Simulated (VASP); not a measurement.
Output of a VASP run:

**OSZICAR**
```
...
   8 F= -.29009167E+02 E0= -.29009042E+02  d E =-.167483E-02
       N       E                     dE             d eps       ncg     rms          rms(c)
DAV:   1    -0.290128026970E+02   -0.36392E-02   -0.25671E-01   745   0.336E+00    0.199E-01
DAV:   2    -0.290149877708E+02   -0.21851E-02   -0.35989E-02   920   0.928E-01    0.127E-01
DAV:   3    -0.290134354546E+02    0.15523E-02   -0.29881E-02   893   0.704E-01    0.697E-02
DAV:   4    -0.290130505726E+02    0.38488E-03   -0.38416E-03  1154   0.312E-01    0.892E-02
DAV:   5    -0.290130756812E+02   -0.25109E-04   -0.23807E-04   926   0.100E-01    0.430E-02
DAV:   6    -0.290130794644E+02   -0.37831E-05   -0.85233E-06   490   0.231E-02
   9 F= -.29013079E+02 E0= -.29012915E+02  d E =-.558753E-02
       N       E                     dE             d eps       ncg     rms          rms(c)
DAV:   1    -0.290153072642E+02   -0.22316E-02   -0.10217E+00   753   0.670E+00    0.411E-01
DAV:   2    -0.290219421460E+02   -0.66349E-02   -0.11374E-01   883   0.172E+00    0.213E-01
DAV:   3    -0.290186549506E+02    0.32872E-02   -0.10090E-01   893   0.130E+00    0.137E-01
DAV:   4    -0.290168199151E+02    0.18350E-02   -0.17990E-02  1177   0.644E-01    0.164E-01
DAV:   5    -0.290169204061E+02   -0.10049E-03   -0.10116E-03   807   0.208E-01    0.757E-02
DAV:   6    -0.290169396857E+02   -0.19280E-04   -0.61614E-05   831   0.533E-02    0.326E-02
DAV:   7    -0.290169466627E+02   -0.69770E-05   -0.30716E-05   621   0.356E-02
  10 F= -.29016947E+02 E0= -.29017458E+02  d E =-.945473E-02
       N       E                     dE             d eps       ncg     rms          rms(c)
DAV:   1    -0.290169589922E+02   -0.19306E-04   -0.47552E-02   752   0.145E+00    0.109E-01
DAV:   2    -0.290172497594E+02   -0.29077E-03   -0.48390E-03   886   0.363E-01    0.393E-02
DAV:   3    -0.290172234660E+02    0.26293E-04   -0.56579E-03   854   0.308E-01    0.365E-02
DAV:   4    -0.290170468684E+02    0.17660E-03   -0.14610E-03  1202   0.172E-01    0.294E-02
DAV:   5    -0.290170538708E+02   -0.70024E-05   -0.59876E-05   765   0.526E-02
  11 F= -.29017054E+02 E0= -.29017690E+02  d E =-.956194E-02
       N       E                     dE             d eps       ncg     rms          rms(c)
DAV:   1    -0.290159179917E+02    0.11289E-02   -0.33610E-01   734   0.345E+00    0.165E-01
DAV:   2    -0.290164419212E+02   -0.52393E-03   -0.13487E-02   878   0.739E-01    0.783E-02
DAV:   3    -0.290165864608E+02   -0.14454E-03   -0.50075E-03   899   0.325E-01    0.657E-02
DAV:   4    -0.290163798437E+02    0.20662E-03   -0.24451E-03   989   0.223E-01    0.520E-02
DAV:   5    -0.290163813526E+02   -0.15090E-05   -0.22484E-04   943   0.885E-02    0.239E-02
DAV:   6    -0.290163890182E+02   -0.76656E-05   -0.39617E-05   829   0.369E-02
  12 F= -.29016389E+02 E0= -.29016292E+02  d E =0.664853E-03
       N       E                     dE             d eps       ncg     rms          rms(c)
DAV:   1    -0.290173656202E+02   -0.98427E-03   -0.12819E-01   732   0.213E+00    0.100E-01
DAV:   2    -0.290175797910E+02   -0.21417E-03   -0.50949E-03   877   0.457E-01    0.473E-02
DAV:   3    -0.290176212406E+02   -0.41450E-04   -0.15097E-03   930   0.183E-01    0.379E-02
DAV:   4    -0.290175693245E+02    0.51916E-04   -0.78329E-04   941   0.127E-01    0.314E-02
DAV:   5    -0.290175691792E+02    0.14537E-06   -0.98685E-05   907   0.552E-02
  13 F= -.29017569E+02 E0= -.29018025E+02  d E =-.515308E-03
```

File OUTCAR:
```
------------------------ aborting loop because EDIFF is reached ----------------------------------------
  FORCE on cell =-STRESS in cart. coord.  units (eV):
  Direction    XX          YY          ZZ          XY          YZ          ZX
  --------------------------------------------------------------------------------------
  Total       -2.6154918     -2.6154918      0.0050292      0.0000000      0.0000000      0.0000000
  in kB      -16.5507010    -16.5507010      0.0318246      0.0000000      0.0000000      0.0000000
  external PRESSURE =     -11.0231925 kB  Pullay stress =       0.0000000 kB
  volume of cell :      253.19
      direct lattice vectors                 reciprocal lattice vectors
     2.853717442  0.000000000  0.000000000     0.350420117  0.000000000  0.000000000
     0.000000000  2.853717442  0.000000000     0.000000000  0.350420117  0.000000000
     0.000000000  0.000000000 31.090349826     0.000000000  0.000000000  0.032164321
 POSITION                                       TOTAL-FORCE (eV/Angst)
 -----------------------------------------------------------------------------------
      1.42686      0.00000      8.32075        -0.000000     -0.000000     -0.010585
      0.00000      1.42686     10.37739         0.000000     -0.000000      0.005568
      1.42686      0.00000     12.46547        -0.000000     -0.000000      0.007597
      0.00000      1.42686     14.53119        -0.000000     -0.000000      0.012312
      1.42686      0.00000     16.55916         0.000000     -0.000000     -0.012312
      0.00000      1.42686     18.62488        -0.000000     -0.000000     -0.007597
      1.42686      0.00000     20.71296        -0.000000     -0.000000     -0.005568
      0.00000      1.42686     22.76960        -0.000000      0.000000      0.010585
 -----------------------------------------------------------------------------------
    total drift:                                0.000000      0.000000      0.000000
  FREE ENERGIE OF THE ION-ELECTRON SYSTEM (eV)
  ---------------------------------------------------
  free  energy   TOTEN  =       -29.0175691792 eV

  energy  without entropy=      -29.0189352673  energy(sigma->0) =      -29.01802454

 reached required accuracy - stopping structural energy minimisation
```
(Selected blocks of OUTCAR.)

File POSCAR:
```
Al(100) slab
1
    2.8537174425    -0.0000000000    -0.0000000000
   -0.0000000000     2.8537174425     0.0000000000
    0.0000000000     0.0000000000    31.0903498259
Al
8
Direct
  0.5000000000   0.0000000000   0.2728370000
  0.0000000000   0.5000000000   0.3377400000
  0.5000000000   0.0000000000   0.4026440000
  0.0000000000   0.5000000000   0.4675480000
  0.5000000000   0.0000000000   0.5324520000
  0.0000000000   0.5000000000   0.5973560000
  0.5000000000   0.0000000000   0.6622600000
  0.0000000000   0.5000000000   0.7271630000
```

Task: Write an INCAR and KPOINTS that could have produced this output.

Result: This is not unique; one that fits is the input of the run itself, PBE GGA, plane waves, VASP's PBE PAW potentials (set 64).

### INCAR
```
ALGO=Normal
DIPOL=0.5 0.5 0.5
EDIFF=1E-5
EDIFFG=-0.03
ENCUT=400
GGA=PE
IBRION=2
IDIPOL=3
ISIF=2
ISMEAR=1
LASPH=.True.
LCHARG=.False.
LDIPOL=.True.
LREAL=.False.
LWAVE=.True.
NELM=100
NELMIN=4
NSW=50
PREC=Normal
SIGMA=0.1
SYSTEM=Al(100) slab
```

File KPOINTS:
```
Automatic mesh
0
Gamma
10 10 1
0 0 0
```

POTCAR, in this order: Al (PBE.64 set). Program: vasp_std.

The cell is a thin slab with vacuum, built from Al (fcc): (100) face.
